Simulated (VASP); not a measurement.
All values below come from PBE GGA, VASP's PBE PAW potentials (set 64) (plane waves; VASP).

The input files of a VASP run:

### POSCAR
```
Ni3Al(100) slab
51.3753740
  0.0694282383   0.0000000000   0.0000000000
  0.0000000000   0.0694282383   0.0000000000
  0.0000000000   0.0000000000   0.5000000019
Ni Al
9 3
Cartesian
  0.0694282383   0.0347141192   0.1643859681
  0.0347141192   0.0000000000   0.1643859681
  0.0347141192   0.0347141192   0.1975240663
  0.0694282383   0.0347141192   0.2324431668
  0.0347141192   0.0000000000   0.2324431668
  0.0347141192   0.0347141192   0.2672652585
  0.0694282383   0.0347141192   0.3021835342
  0.0347141192   0.0000000000   0.3021835342
  0.0347141192   0.0347141192   0.3356981074
  0.0694282383   0.0000000000   0.1979045110
  0.0694282383   0.0000000000   0.2675431952
  0.0694282383   0.0000000000   0.3360395351
```

KPOINTS:
```
Automatic mesh
0
G
8 8 1
```

INCAR:
```
! general
SYSTEM   =  Ni3Al(100) slab
PREC     =  Normal
ENCUT    =  400
LREAL    =  .False.
LASPH    =  .True.

! electronic loop
EDIFF    =  1E-6
NELM     =  100
NELMIN   =  4
ALGO     =  Normal
LMAXMIX  =  4

! smearing
ISMEAR   =  1
SIGMA    =  0.1

! functional
GGA      =  PE

! spin
ISPIN    =  2
MAGMOM   =  9*0.5 3*0.0

! output
LWAVE    =  .False.
LCHARG   =  .False.
LORBIT   =  11
LVHAR    =  .True.

! other
LDIPOL   =  .True.
IDIPOL   =  3
DIPOL    =  0.5 0.5 0.5
```

POTCAR, in this order: Ni Al (PBE.64 set). Program: vasp_std. Read from the step before: WAVECAR.

What VASP printed:

OSZICAR:
```
       N       E                     dE             d eps       ncg     rms          rms(c)
DAV:   1    -0.623536632547E+02   -0.62354E+02   -0.15137E-01  6640   0.492E+00    0.261E+00
DAV:   2    -0.775209639312E+02   -0.15167E+02   -0.35070E+01  6057   0.100E+02    0.483E+01
DAV:   3    -0.624942469013E+02    0.15027E+02   -0.32504E+01  6712   0.530E+01    0.644E+00
DAV:   4    -0.623173566080E+02    0.17689E+00   -0.12174E+00  5931   0.208E+01    0.235E+00
DAV:   5    -0.623193406487E+02   -0.19840E-02   -0.53844E-01  5328   0.103E+01    0.234E+00
DAV:   6    -0.622893497525E+02    0.29991E-01   -0.11048E-01  4313   0.713E+00    0.994E-01
DAV:   7    -0.622917300092E+02   -0.23803E-02   -0.33264E-02  4139   0.309E+00    0.857E-01
DAV:   8    -0.622931928977E+02   -0.14629E-02   -0.83801E-03  4083   0.196E+00    0.606E-01
DAV:   9    -0.622975428292E+02   -0.43499E-02   -0.78845E-03  5477   0.151E+00    0.443E-01
DAV:  10    -0.622994295532E+02   -0.18867E-02   -0.45484E-03  4964   0.144E+00    0.271E-01
DAV:  11    -0.623025769219E+02   -0.31474E-02   -0.25285E-03  4250   0.731E-01    0.306E-01
DAV:  12    -0.623044858748E+02   -0.19090E-02   -0.52361E-04  4099   0.158E-01    0.335E-01
DAV:  13    -0.623044458436E+02    0.40031E-04   -0.25987E-05  4040   0.394E-02    0.333E-01
DAV:  14    -0.623045697051E+02   -0.12386E-03   -0.12882E-06  2659   0.125E-02    0.329E-01
DAV:  15    -0.623065591039E+02   -0.19894E-02   -0.11407E-04  4126   0.693E-02    0.327E-01
DAV:  16    -0.623109582089E+02   -0.43991E-02   -0.66895E-04  3941   0.228E-01    0.464E-01
DAV:  17    -0.623134155513E+02   -0.24573E-02   -0.57315E-04  3835   0.167E-01    0.559E-01
DAV:  18    -0.623143787288E+02   -0.96318E-03   -0.76776E-04  3895   0.183E-01    0.707E-01
DAV:  19    -0.623146122569E+02   -0.23353E-03   -0.31771E-04  3831   0.138E-01    0.841E-01
DAV:  20    -0.623145943696E+02    0.17887E-04   -0.10544E-04  4035   0.856E-02    0.939E-01
DAV:  21    -0.623147268230E+02   -0.13245E-03   -0.83434E-05  3959   0.710E-02    0.994E-01
DAV:  22    -0.623147410470E+02   -0.14224E-04   -0.12980E-05  3922   0.293E-02    0.995E-01
DAV:  23    -0.623147688385E+02   -0.27792E-04   -0.57770E-06  3663   0.192E-02    0.102E+00
DAV:  24    -0.623148980360E+02   -0.12920E-03   -0.12827E-04  3929   0.106E-01    0.112E+00
DAV:  25    -0.623152603510E+02   -0.36232E-03   -0.65480E-04  4052   0.223E-01    0.135E+00
DAV:  26    -0.623156823180E+02   -0.42197E-03   -0.41300E-04  4040   0.152E-01    0.151E+00
DAV:  27    -0.623156776875E+02    0.46305E-05   -0.33658E-05  3880   0.410E-02    0.151E+00
DAV:  28    -0.623156726796E+02    0.50079E-05   -0.13497E-06  2677   0.707E-03    0.151E+00
DAV:  29    -0.623155602281E+02    0.11245E-03   -0.58686E-05  4010   0.902E-02    0.143E+00
DAV:  30    -0.623151782154E+02    0.38201E-03   -0.83243E-04  4027   0.292E-01    0.116E+00
DAV:  31    -0.623149505685E+02    0.22765E-03   -0.40033E-04  4040   0.198E-01    0.102E+00
DAV:  32    -0.623150121867E+02   -0.61618E-04   -0.11771E-04  4077   0.115E-01    0.928E-01
DAV:  33    -0.623149655924E+02    0.46594E-04   -0.11160E-04  3858   0.102E-01    0.843E-01
DAV:  34    -0.623149354482E+02    0.30144E-04   -0.39708E-05  3962   0.571E-02    0.827E-01
DAV:  35    -0.623147789607E+02    0.15649E-03   -0.11498E-04  3990   0.114E-01    0.771E-01
DAV:  36    -0.623147076640E+02    0.71297E-04   -0.11850E-04  3982   0.102E-01    0.699E-01
DAV:  37    -0.623146176837E+02    0.89980E-04   -0.48788E-04  4016   0.224E-01    0.565E-01
DAV:  38    -0.623146147149E+02    0.29688E-05   -0.30703E-04  3892   0.155E-01    0.486E-01
DAV:  39    -0.623146129526E+02    0.17623E-05   -0.49731E-05  4082   0.515E-02    0.452E-01
DAV:  40    -0.623146086070E+02    0.43456E-05   -0.26601E-06  2964   0.103E-02    0.445E-01
DAV:  41    -0.623146087424E+02   -0.13541E-06   -0.49807E-07  2090   0.692E-03
   1 F= -.62314609E+02 E0= -.62314381E+02  d E =-.683341E-03  mag=     1.9421
```

### OUTCAR
```
------------------------ aborting loop because EDIFF is reached ----------------------------------------
  FORCE on cell =-STRESS in cart. coord.  units (eV):
  Direction    XX          YY          ZZ          XY          YZ          ZX
  --------------------------------------------------------------------------------------
  Total       -2.9271367     -2.9271367     -0.2916835      0.0000000      0.0000000      0.0000000
  in kB      -14.3498151    -14.3498151     -1.4299311      0.0000000      0.0000000      0.0000000
  external PRESSURE =     -10.0431871 kB  Pullay stress =       0.0000000 kB
  volume of cell :      326.82
      direct lattice vectors                 reciprocal lattice vectors
     3.566901709  0.000000000  0.000000000     0.280355356  0.000000000  0.000000000
     0.000000000  3.566901709  0.000000000     0.000000000  0.280355356  0.000000000
     0.000000000  0.000000000 25.687687099     0.000000000  0.000000000  0.038929157
 POSITION                                       TOTAL-FORCE (eV/Angst)
 -----------------------------------------------------------------------------------
      0.00000      1.78345      8.44539        -0.000000      0.000000      0.002212
      1.78345      0.00000      8.44539         0.000000      0.000000      0.002212
      1.78345      1.78345     10.14787        -0.000000     -0.000000      0.007569
      0.00000      1.78345     11.94185        -0.000000     -0.000000      0.017201
      1.78345      0.00000     11.94185        -0.000000      0.000000      0.017201
      1.78345      1.78345     13.73085        -0.000000     -0.000000      0.051558
      0.00000      1.78345     15.52479        -0.000000      0.000000     -0.057298
      1.78345      0.00000     15.52479        -0.000000      0.000000     -0.057298
      1.78345      1.78345     17.24662         0.000000      0.000000      0.021979
      0.00000      0.00000     10.16742        -0.000000      0.000000     -0.009797
      0.00000      0.00000     13.74513        -0.000000      0.000000      0.016897
      0.00000      0.00000     17.26416        -0.000000      0.000000     -0.012437
 -----------------------------------------------------------------------------------
    total drift:                                0.000000      0.000000      0.017756
  FREE ENERGIE OF THE ION-ELECTRON SYSTEM (eV)
  ---------------------------------------------------
  free  energy   TOTEN  =       -62.3146087424 eV

  energy  without entropy=      -62.3139254019  energy(sigma->0) =      -62.31438096

 total charge

# of ion       s       p       d       tot
------------------------------------------
    1        0.475   0.339   8.380   9.195
    2        0.475   0.339   8.380   9.195
    3        0.501   0.520   8.372   9.393
    4        0.488   0.508   8.373   9.369
    5        0.488   0.508   8.373   9.369
    6        0.487   0.510   8.375   9.371
    7        0.492   0.520   8.391   9.403
    8        0.492   0.520   8.391   9.403
    9        0.450   0.371   8.445   9.267
   10        0.404   0.400   0.000   0.804
   11        0.407   0.389   0.000   0.797
   12        0.438   0.345   0.000   0.783
--------------------------------------------------
tot          5.598   5.271  75.482  86.350

 magnetization (x)

# of ion       s       p       d       tot
------------------------------------------
    1       -0.001  -0.004   0.380   0.375
    2       -0.001  -0.004   0.380   0.375
    3       -0.003  -0.011   0.357   0.343
    4       -0.004  -0.013   0.294   0.277
    5       -0.004  -0.013   0.294   0.277
    6       -0.003  -0.011   0.224   0.210
    7       -0.002  -0.007   0.121   0.112
    8       -0.002  -0.007   0.121   0.112
    9       -0.003  -0.004   0.012   0.005
   10       -0.001  -0.010   0.000  -0.010
   11       -0.001  -0.006   0.000  -0.008
   12       -0.001  -0.004   0.000  -0.005
--------------------------------------------------
tot         -0.028  -0.094   2.185   2.063
```
(Selected blocks of OUTCAR.)

The run did not end as a converged relaxation.

The cell is a thin slab with vacuum, built from Ni3Al (L1_2): (100) face.
